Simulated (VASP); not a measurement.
A 71-atom supercell of AlN (wurtzite) holds Zr on the Al site with a neighbouring N vacancy in charge state +0. Two states are compared, one without spin polarisation (0 μB) and one with the total moment held at 2 μB, each in a single HSE06 calculation at its own PBE-relaxed geometry. An open-shell state with zero total moment was not tried. These are HSE06 screened hybrid, VASP's PBE PAW potentials (set 64) (plane waves; VASP 6.6.1) values and carry that method's errors. Run with PREC = Normal, LREAL = Auto, ISYM = 0, EDIFF = 1E-5, 400 eV cut-off, 1×1×1 Γ-centred mesh, Gaussian smearing of 0.050 eV, potentials Al N Zr_sv.

The supercell is sampled at Γ alone, which is coarse: total energies, pressure and levels can be off, energies of defects by several tenths of an eV.

Q: Which of the two spin states lies lower in this cell, and by how much?

A: The state with 2 μB lies lower, by 0.06 eV. So small a difference doesn't settle the order for an isolated defect, given the Γ-only sampling and the PBE geometries.

The cell is a supercell with a defect, built from AlN (wurtzite). The cell's shape and the atomic positions come from PBE, and HSE06 forces of up to 0.28 eV/Å remain.
